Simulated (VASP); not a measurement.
# NMR shieldings and orbital susceptibility for 5 assorted molecules

PBE, GIPAW shieldings, VASP 6.6.1. Isolated molecule: yes; k mesh: 1 × 1 × 1. Cutoff, mesh and other numerical settings are chosen for each system.

| System | SMILES | NLSPLINE |
|---|---|---|
| WO₃ | [O]=[W](=[O])=[O] | default |
| BOF | O=BF | T |
| AlH₃S | [AlH2][SH] | T |
| BiCl₃ | [Cl][Bi]([Cl])[Cl] | T |
| H₂Te | [TeH2] | T |

Order these by orbital susceptibility, the largest first.

## Answer

| System | Orbital susceptibility (1e-6 cm³ per mole of cells) |
|---|---|
| WO₃ | -11.3 |
| BOF | -20.8 |
| AlH₃S | -41.1 |
| H₂Te | -47.7 |
| BiCl₃ | -88.6 |

Limits: noted for WO₃, BiCl₃, H₂Te: the response is non-relativistic, which costs accuracy next to heavy atoms.

## Input for WO₃

INCAR:
```
ALGO = Normal ; EDIFF = 1E-6
ENCUT = 550 ; GGA = PE
ISMEAR = 0 ; LASPH = T
LCHARG = F ; LCHIMAG = T
LNMR_SYM_RED = T ; LREAL = Auto
LWAVE = F ; NELM = 120
PREC = Normal ; SIGMA = 0.01
```

KPOINTS:
```
k-points
0
Gamma
  1 1 1
```

POSCAR:
```
WO3
1.0
   11.4800000000      0.0000000000      0.0000000000
    0.0000000000     12.2400000000      0.0000000000
    0.0000000000      0.0000000000     12.6300000000
O W
3 1
Direct
    0.4505879808      0.5233741863      0.6041686461
    0.5646297909      0.4083006569      0.4466943848
    0.4353702091      0.5916993431      0.3958313539
    0.4393597500      0.4785294118      0.4758867838
```

Commands:
```
cat potpaw_PBE.64/O_GW/POTCAR potpaw_PBE.64/W_sv_GW/POTCAR > POTCAR
mpirun -np 4 vasp_std > vasp.out
```

Timing: 5 timed runs behind this (inputs of 3 to 5 atoms) took 57 s to 24 min of wall time each (median 2.7 min), on 4 MPI ranks of various AMD EPYC and Intel Xeon processors. The hosts were shared, so the times are rough.
